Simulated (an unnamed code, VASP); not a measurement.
**Cross-check of MoP2SeS (blue phosphorene under 2H-MoSSe, AC) between VASP and the unnamed code**

Aim: how closely do two programs agree when they are given the same cell, functional and k mesh? Of the first pair: The structure shown is the start of the unnamed-code relaxation below; VASP solves that cell, so the two are compared at the walk's first step.

Method: plane waves, with VASP 6.6.1 beside it; PBE with D3(BJ), in the unnamed code.

### Step 1. Starting point

The cell holds 5 atoms: 2 P, 1 Se, 1 Mo and 1 S. Its edges and angles: a = 3.265 Å, b = 3.265 Å, c = 39.366 Å, α = 90.0°, β = 90.0°, γ = 120.0°. Vacuum lies along c. The height across the vacuum is the one that the program set for its solve, not the one typed.

### Step 2. The unnamed code: relaxation, PBE with D3(BJ)

The unnamed code runs on its default PAW (the set named soft_2) files.

The two programs are compared at the cell with which this relaxation starts, whose forces are those of its first step.

The input, input.yaml:

```yaml
crystal:
  lattice:
    - [3.265, 0.0, 0.0]
    - [-1.6325, 2.8275729434, 0.0]
    - [0.0, 0.0, 25.7830713782]
  atoms:
    - { symbol: P, position: [0.6666666667, 0.3333333333, 0.3490662485] }
    - { symbol: P, position: [0.3333333333, 0.6666666667, 0.3971598205] }
    - { symbol: Se, position: [0.0, 0.0, 0.5193330074] }
    - { symbol: Mo, position: [0.6666666667, 0.3333333333, 0.58947304] }
    - { symbol: S, position: [0.0, 0.0, 0.6509337515] }
  periodic: [true, true, false]
kpoints:
  mp_grid: { grid: [12, 12, 1] }
hamiltonian:
  xc: pbe
  dispersion: d3bj
scf:
  occupations: { method: fermi_dirac, width: 0.05 }
  convergence: { dr2_threshold: 1.0e-09 }
relax:
  f_tol: 0.004
  max_steps: 90
  cell: {}
output:
  write_potential: true
  write_density: true
  volumetric_format: npy
```

On the command line:

```console
$ dft run input.yaml --threads 8 --pin off --max-ram 12288MiB --backend cpu --events-out ev --progress --plain --runs-dir out
```

Numbers of over 12 decimals in the logs are rounded to 6 here.

The log of the run:

```text
Warning: crystal.periodic: the lattice vector that does not repeat stood 0.000° off the slab's normal, 25.783 Å along it as the deck builds it. The run solves the slab on a vector along the normal, 39.366 Å long, with every atom where it was (on the deck's vector they left 18.00 Å outside them, and the widest stretch free of ions among them is 3.15 Å). A fractional position that the run reports is one of the run's ce [...]
Warning: relax.cell: scf.convergence.dr2_threshold = 1e-9 eV is looser than the 1.58108952378e-10 eV advised for a relaxation that steers and ends on the stress (1e-10 eV for each atom of the cell: 5, times the square of relax.cell.stress_2d_tol = 0.05 N/m over 17.8 Å (the atoms' height at the walk's start and 5 Å past either face), 2.812e-2 GPa, over a crystal's default 0.05). What an SCF threshold leaves in a stress goes as its square root, and in the free energy as the threshold itself, and one threshold admits the most on a small cell: [figures from the program's tests cut] Set scf.convergence.dr2_threshold to 1.58108952378e-10 eV or tighter. [rest of the remark cut]
crystal.periodic: the lattice vector that does not repeat stood 0.000° off the slab's normal, 25.783 Å along it as the deck builds it. The run solves the slab on a vector along the normal, 39.366 Å long, with every atom where it was (on the deck's vector they left 18.00 Å outside them, and the widest stretch free of ions among them is 3.15 Å). A fractional position that the run reports is one of the run's cell, which [...]
Engine: dft, aarch64-unknown-linux-gnu
Pseudopotentials: kind: paw
Pseudopotential: P, paw, valence charge 5, recommended cutoff 420 eV (normal), P.paw
Pseudopotential: Se, paw, valence charge 16, recommended cutoff 420 eV (normal), Se.paw
Pseudopotential: Mo, paw, valence charge 14, recommended cutoff 420 eV (normal), Mo.paw
Pseudopotential: S, paw, valence charge 6, recommended cutoff 420 eV (normal), S.paw
Functional definition: PBE
  parameter kappa = 0.804
  parameter beta = 0.066725
  exchange = pbe_x(kappa = kappa, mu = beta*pi^2/3)
  correlation = pbe_c(beta = beta)
Crystal: 5 atoms, lattice volume = 363.429 Å³
[...]
SCF iter  10: F=—  HF=-12842.440578 eV  |F-HF|=—  |Δ(HF+E_count)|=   2.49e-8  Δρ=1.09e-6  dr2=1.28e-8  ethr=4.67e-10  ⟨swp⟩=2.9  Hψ=1104  notcnv=0
SCF iter  11: F=-12842.440578 eV  HF=-12842.440578 eV  |F-HF|=1.82e-10  |Δ(HF+E_count)|=  3.09e-11  Δρ=2.32e-7  dr2=5.89e-10  ethr=2.17e-12  ⟨swp⟩=11.5  Hψ=5133  notcnv=0
SCF 6 converged in 11 iterations: F = -12842.440578 eV  dr2 = 5.89e-10
relax step   6: F+E_penalty+E_count = -12842.44057849 eV  Δ(F+E_penalty+E_count) = -5.258e-4 eV  max|allowed force component| = 9.376e-3 eV/Å  Δτ_max = 0.0481 Å  P = +0.053 N/m  Ω = 356.224 Å³  energy of the carried Pulay correction = +2.347e-4 eV  fix = [c, alpha, beta]  reactions: c +0.000 N/m  (11 SCF iters, accepted)
[...]
relax step   7: F+E_penalty+E_count = -12842.44068603 eV  Δ(F+E_penalty+E_count) = -1.075e-4 eV  max|allowed force component| = 3.678e-3 eV/Å  Δτ_max = 0.0171 Å  P = -0.010 N/m  Ω = 356.215 Å³  energy of the carried Pulay correction = +2.350e-4 eV  fix = [c, alpha, beta]  reactions: c -0.000 N/m  (11 SCF iters, accepted)
[...]
relax step   8: F+E_penalty+E_count = -12842.44045725 eV  Δ(F+E_penalty+E_count) = +2.288e-4 eV  max|allowed force component| = 3.636e-3 eV/Å  Δτ_max = 0.0000 Å  P = -0.012 N/m  Ω = 356.215 Å³  fix = [c, alpha, beta]  reactions: c -0.000 N/m  stress off target by 1.21e-2 N/m on what of the cell is left free  SCF on the basis re-selected at this cell (its energy is not comparable with the rows above)  (6 SCF iters)
basis re-selected at this cell: Δ(F+E_penalty+E_count) = +2.288e-4 eV, ΔP = -0.002 N/m vs the last step (what re-selecting the basis moved, of the pressure what is left beyond the Pulay correction that the steps carried, after the strain that the cell walked since its last selection, with what the two solves' SCF thresholds leave and, on support functions, any second-order correction that the steps lacked; it is no m [...]
SCF converged after 6 iterations
Free energy (F): -12842.440457 eV
Harris-Foulkes:  -12842.440457 eV  (|F-HF|=2.18e-10)
Internal energy: -12842.440452 eV  (E = F + TS)
E sigma→0 (E₀):  -12842.440455 eV
Entropy (-TS):   -0.000005 eV (-0.001 meV/atom)
Fermi energy:    -5.094529 eV
--- Per-component energies (eV) ---
  E_band       = -1216.249381
  E_kinetic    = 807.719087
  E_local      = -155463.810963  (includes V_loc(G=0)·N_el)
  E_nonlocal   = -356.334892
  E_hartree    = 77138.811935
  E_xc         = -508.104812
  E_vxc        = -536.586658  (∫ρ·V_xc dr)
  E_paw        = -6851.457008  (= ΣΔE_a)
  E_vpaw       = 55.139628  (= ΣTr[D̂ρ^β])
  E_aug_tail   = -0.000554  (compensation charges beyond the density's cutoff)
  E_ewald      = 72392.440682
  E_disp       = -1.703928  (pairwise vdW)
  E_smearing   = -0.000005  (= −TS)
  E_closure    = -0.000000  (closes the sum)
  Σ components = -12842.440457   (vs F -12842.440457, Δ=0.00e0)
--- Forces (eV/Å), atoms counted from 1 ---
  atom   1  P      0.00000000     0.00000000     0.00178950
  atom   2  P      0.00000000    -0.00000000    -0.00123846
  atom   3  Se     0.00000000    -0.00000000     0.00215841
  atom   4  Mo     0.00000000    -0.00000000     0.00092696
  atom   5  S      0.00000000    -0.00000000    -0.00363620
  max |Σ_I F_I| component: 2.22e-7 eV/Å
--- 2D stress c σ (N/m, compression-positive) ---
       -0.012059      -0.000000      -0.000000
       -0.000000      -0.012059       0.000000
       -0.000000       0.000000      -0.000000
  P = ½ c Tr σ = -0.0121 N/m
--- Band table (eV; the first three rows and the last of 19) ---
  k-point 0: bands = ["-66.4638", "-53.0582", "-53.0582", "-53.0195", "-53.0195", "-53.0050", "-40.6187", "-40.4127", "-40.4127", "-20.9011", "-19.9385", "-18.6136", "-13.1920", "-11.1590", "-8.1061", "-8.1061", "-8.0757", "-6.8450", "-6.8450", "-6.5164", "-6.5164", "-6.4380", "-5.5535", "-2.8149", "-2.8149", "-2.5544", "-2.5544", "-2.4215"]
  k-point 1: bands = ["-66.4618", "-53.0581", "-53.0578", "-53.0197", "-53.0196", "-53.0048", "-40.6142", "-40.4345", "-40.4176", "-20.7853", "-19.8392", "-18.5639", "-13.1059", "-11.0443", "-8.4125", "-8.0811", "-8.0266", "-7.4286", "-7.0514", "-6.9832", "-6.7805", "-6.2555", "-5.6135", "-2.9934", "-2.8625", "-2.7635", "-2.7227", "-2.5707"]
  k-point 2: bands = ["-66.4563", "-53.0581", "-53.0568", "-53.0200", "-53.0197", "-53.0043", "-40.6020", "-40.4935", "-40.4311", "-20.4401", "-19.5550", "-18.4229", "-12.8837", "-10.7515", "-9.1301", "-8.9337", "-8.4100", "-7.8845", "-7.3511", "-7.2247", "-7.2139", "-6.2005", "-5.8701", "-3.5048", "-3.3842", "-3.0572", "-2.9829", "-2.2602"]
  k-point 18: bands = ["-66.4297", "-53.0552", "-53.0548", "-53.0212", "-53.0206", "-53.0020", "-40.6523", "-40.6142", "-40.5433", "-17.8182", "-17.5509", "-16.2356", "-16.2241", "-12.0429", "-10.9063", "-10.2535", "-9.7321", "-9.1662", "-8.6257", "-8.3474", "-8.2742", "-7.8406", "-5.6572", "-4.4802", "-4.0501", "-2.8724", "-2.2808", "-1.2242"]
  the weakly bound empty levels are not read free of the cell's end (no_gap_told)
--- Relaxed structure (7 steps of the walk, 6 accepted, 1 SCFs on fresh bases) ---
  F+E_penalty+E_count = -12842.44045725 eV   max|allowed force component| = 3.636e-3 eV/Å   (the final SCF, on the basis selected at the relaxed cell)
  cell:  # Å, volume = 356.2151 Å³
    - [3.232432, 0, 0]
    - [-1.616216, 2.799368, 0]
    - [0, 0, 39.366142753216]
  atoms:
    - { symbol: P, position: [0.666667, 0.333333, 0.229233] }
    - { symbol: P, position: [0.333333, 0.666667, 0.260933] }
    - { symbol: Se, position: [-2.2884717327878947e-17, -1.480297366145334e-17, 0.341933] }
    - { symbol: Mo, position: [0.666667, 0.333333, 0.385173] }
    - { symbol: S, position: [-2.471528769352142e-17, -1.4802973661453336e-17, 0.424023] }
```

It took 30 s on 8 threads of Arm Neoverse V1, shared host.

### Step 3. VASP: single point, PBE with D3(BJ), start cell, pair 1

The same cell, functional, mesh and smearing now go to VASP, with its own data sets.

Lines of VASP's logs that name or quote its potential files are left out.

The input, INCAR:

```
SYSTEM = MoP2SeS
PREC = Accurate
ENCUT = 400
EDIFF = 1E-06
NELM = 120
ISMEAR = -1
SIGMA = 0.05
LREAL = .FALSE.
ALGO = Normal
GGA = PE
IVDW = 12
NBANDS = 24
LASPH = .TRUE.
LORBIT = 11
LWAVE = .FALSE.
LCHARG = .FALSE.
ISIF = 2
LDIPOL = .TRUE.
IDIPOL = 3
DIPOL = 0.5 0.5 0.329
LVHAR = .TRUE.
GGA_COMPAT = .FALSE.
EFERMI = MIDGAP
NELMDL = -8
KPAR = 2
```

The input, POSCAR:

```
MoP2SeS
1.0
    3.2650000000      0.0000000000      0.0000000000
   -1.6325000000      2.8275730000      0.0000000000
    0.0000000000      0.0000000000     39.3661430000
P Se Mo S
2 1 1 1
Direct
    0.6666666077      0.3333332154      0.2286228549
    0.3333333923      0.6666667846      0.2601220038
    0.0000000000      0.0000000000      0.3401400030
    0.6666666077      0.3333332154      0.3860785904
    0.0000000000      0.0000000000      0.4263326229
```

The input, KPOINTS:

```
Automatic mesh
0
Gamma
12 12 1
0 0 0
```

Potentials, in the order of the species: P, Se, Mo_sv and S (PBE family, release 64).

On the command line:

```console
$ mpirun -np 2 vasp_std
```

The log of the run:

```text
[banner, memory and clock lines left out]
running    2 mpi-ranks, on    1 nodes
 distrk:  each k-point on    1 cores,    2 groups
 distr:  one band on    1 cores,    1 groups

 POSCAR found type information on POSCAR P SeMoS
 POSCAR found :  4 types and       5 ions
 LDA part: xc-table for (Slater+PW92), standard interpolation
 POSCAR, INCAR and KPOINTS ok, starting setup
 FFT: planning ... GRIDC
 FFT: planning ... GRID_SOFT
 FFT: planning ... GRID
 WAVECAR not read
 entering main loop
       N       E                     dE             d eps       ncg     rms          rms(c)
DAV:   1     0.203508108508E+03    0.20351E+03   -0.14563E+04  1216   0.916E+02
DAV:   2    -0.107772244615E+02   -0.21429E+03   -0.20753E+03  1312   0.205E+02
DAV:   3    -0.324794632644E+02   -0.21702E+02   -0.21544E+02  1200   0.628E+01
DAV:   4    -0.329189476086E+02   -0.43948E+00   -0.43710E+00  1248   0.104E+01
DAV:   5    -0.329306624380E+02   -0.11715E-01   -0.11704E-01  1256   0.157E+00
DAV:   6    -0.329310666180E+02   -0.40418E-03   -0.40411E-03  1352   0.267E-01
DAV:   7    -0.329310750214E+02   -0.84033E-05   -0.84031E-05  1272   0.346E-02
DAV:   8    -0.329310753624E+02   -0.34100E-06   -0.34065E-06  1040   0.546E-03    0.190E+01
DAV:   9    -0.320427708191E+02    0.88830E+00   -0.77341E+00   960   0.180E+01    0.870E+00
DAV:  10    -0.318675913698E+02    0.17518E+00   -0.64263E+00   968   0.157E+01    0.579E+00
DAV:  11    -0.314566334541E+02    0.41096E+00   -0.17219E+00   976   0.794E+00    0.177E+00
DAV:  12    -0.314459358305E+02    0.10698E-01   -0.19737E-01  1136   0.300E+00    0.546E-01
DAV:  13    -0.314439052126E+02    0.20306E-02   -0.27009E-02  1104   0.110E+00    0.383E-01
DAV:  14    -0.314435529783E+02    0.35223E-03   -0.48978E-03  1160   0.409E-01    0.193E-01
[...]
DAV:  21    -0.314435824620E+02   -0.39626E-04   -0.53767E-06  1000   0.882E-03    0.325E-03
DAV:  22    -0.314436027903E+02   -0.20328E-04   -0.90558E-07   864   0.419E-03    0.219E-03
DAV:  23    -0.314436186559E+02   -0.15866E-04   -0.44210E-07   768   0.222E-03    0.185E-03
DAV:  24    -0.314436319376E+02   -0.13282E-04   -0.24292E-07   712   0.171E-03    0.651E-04
DAV:  25    -0.314436364428E+02   -0.45053E-05   -0.80580E-08   656   0.859E-04    0.590E-04
DAV:  26    -0.314436391322E+02   -0.26894E-05   -0.28660E-08   560   0.555E-04    0.336E-04
DAV:  27    -0.314436413802E+02   -0.22480E-05   -0.46936E-08   600   0.523E-04    0.328E-04
DAV:  28    -0.314436420976E+02   -0.71740E-06   -0.10030E-08   512   0.314E-04
   1 F= -.33096326E+02 E0= -.33096322E+02  d E =-.660055E-05
```

OUTCAR, selected parts (step 3):

```text
ion  position               nearest neighbor table
   1  0.667  0.333  0.229-   2 2.26   2 2.26   2 2.26
   2  0.333  0.667  0.260-   1 2.26   1 2.26   1 2.26
   3  0.000  0.000  0.340-   4 2.61   4 2.61   4 2.61
   4  0.667  0.333  0.386-   5 2.46   5 2.46   5 2.46   3 2.61   3 2.61   3 2.61
   5  0.000  0.000  0.426-   4 2.46   4 2.46   4 2.46

  LATTYP: Found a hexagonal cell.
 ALAT       =     3.2650000000
 C/A-ratio  =    12.0570116386

 Subroutine GETGRP returns: Found  6 space group operations
 (whereof  6 operations were pure point group operations)

The static configuration has the point symmetry C_3v.

 Found     19 irreducible k-points:

   k-points           NKPTS =     19   k-points in BZ     NKDIM =     19   number of bands    NBANDS=     24

   dimension x,y,z NGX =    24 NGY =   24 NGZ =  270
   dimension x,y,z NGXF=    48 NGYF=   48 NGZF=  540

   ENCUT  =  400.0 eV  29.40 Ry    5.42 a.u.   5.32  5.32 64.20*2*pi/ulx,y,z

   NELECT =      36.0000    total number of electrons

 k-points in reciprocal lattice and weights: Automatic mesh
   0.00000000  0.00000000  0.00000000       0.007
   0.08333333  0.00000000  0.00000000       0.042
   0.16666667  0.00000000  0.00000000       0.042
   0.25000000  0.00000000  0.00000000       0.042
   0.33333333  0.00000000  0.00000000       0.042
   0.41666667  0.00000000  0.00000000       0.042
   0.50000000  0.00000000  0.00000000       0.021
   0.08333333  0.08333333  0.00000000       0.042
   0.16666667  0.08333333  0.00000000       0.083
[...]
0.33333333  0.25000000  0.00000000       0.083
   0.33333333  0.33333333  0.00000000       0.014

 dipolmoment           0.000000      0.000000      0.038617 electrons x Angstroem

 average (electrostatic) potential at core
       1 -91.4852       2 -91.4927       3 -60.5795       4 -84.1495       5 -93.6998

 E-fermi :  -1.9821

 k-point     1 :       0.0000    0.0000    0.0000
  band No.  band energies     occupation
    ...
     14      -3.5094      2.00000
     15      -3.3632      2.00000
     16      -3.3632      2.00000
     17      -3.2538      2.00000
     18      -2.5210      1.99996
     19       0.2315      0.00000
     20       0.2315      0.00000
     21       0.3446      0.00000
     22       0.3447      0.00000
     23       0.5322      0.00000
    ...

 k-point     2 :       0.0833    0.0000    0.0000
  band No.  band energies     occupation
    ...
     14      -3.7633      2.00000
     15      -3.6488      2.00000
     16      -3.4822      2.00000
     17      -3.0612      2.00000
     18      -2.5656      1.99998
     19      -0.0219      0.00000
     20       0.0960      0.00000
     21       0.2253      0.00000
     22       0.2348      0.00000
     23       0.3861      0.00000
    ...

 k-point     3 :       0.1667    0.0000    0.0000
  band No.  band energies     occupation
    ...
     14      -4.3087      2.00000
     15      -3.9780      2.00000
     16      -3.6689      2.00000
     17      -3.0600      2.00000
     18      -2.7703      2.00000
     19      -0.5533      0.00000
     20      -0.4167      0.00000
     21      -0.0452      0.00000
     22      -0.0136      0.00000
     23       0.6816      0.00000
    ...

 Edisp (eV)   -1.65268

  Total      -2.96703    -2.96703    -4.92703    -0.00000     0.00000     0.00000
  in kB     -13.08013   -13.08013   -21.72080    -0.00000     0.00000     0.00000
  external pressure =      -15.96 kB  Pullay stress =        0.00 kB

  energy-cutoff  :      400.00
  volume of cell :      363.43
      direct lattice vectors                 reciprocal lattice vectors
     3.265000000  0.000000000  0.000000000     0.306278714  0.176830094  0.000000000
    -1.632500000  2.827573000  0.000000000     0.000000000  0.353660188  0.000000000
     0.000000000  0.000000000 39.366143000     0.000000000  0.000000000  0.025402539

 POSITION                                       TOTAL-FORCE (eV/Angst)
 -----------------------------------------------------------------------------------
      1.63250      0.94252      9.00000         0.000000     -0.000000      0.082977
      0.00000      1.88505     10.24000        -0.000000      0.000000     -0.078385
      0.00000      0.00000     13.39000         0.000000     -0.000000      1.574379
      1.63250      0.94252     15.19842        -0.000000     -0.000000     -0.423620
      0.00000      0.00000     16.78307         0.000000     -0.000000     -1.155352
 -----------------------------------------------------------------------------------
    total drift:                                0.000000      0.000623      0.000627

  FREE ENERGIE OF THE ION-ELECTRON SYSTEM (eV)
  ---------------------------------------------------
  free  energy   TOTEN  =       -33.0963257521 eV

  energy  without entropy=      -33.0963191516  energy(sigma->0) =      -33.09632245

 vacuum level on the upper side and lower side of the slab         3.501         2.744

 total charge
# of ion       s       p       d       tot
------------------------------------------
    1        1.096   1.359   0.000   2.455
    2        1.099   1.357   0.000   2.456
    3        1.485   2.283   0.052   3.820
    4        2.262   6.173   3.835  12.269
    5        1.362   2.303   0.000   3.665
--------------------------------------------------
tot          7.303  13.474   3.887  24.665

[... 3 further parts left out ...]
```

This run has no spin polarisation, so a moment on Mo, if there is one, isn't seen.

(Continued in part 2 of 2.)

[Lines on the potential files, build, host, timing and source positions are cut from VASP's logs without a mark.]

[Logs are printed without paths, hosts, clocks, repeated set-up lines and the standing remarks that a program may print on its own settings, such as how far it seeks lower states.]

[Hosts, paths, dates, database ids (printed as entryN), source tags and the programs' standing remarks are cut or masked in the printed files.]

[VASP runs that did not converge can be left out without a line of their own.]
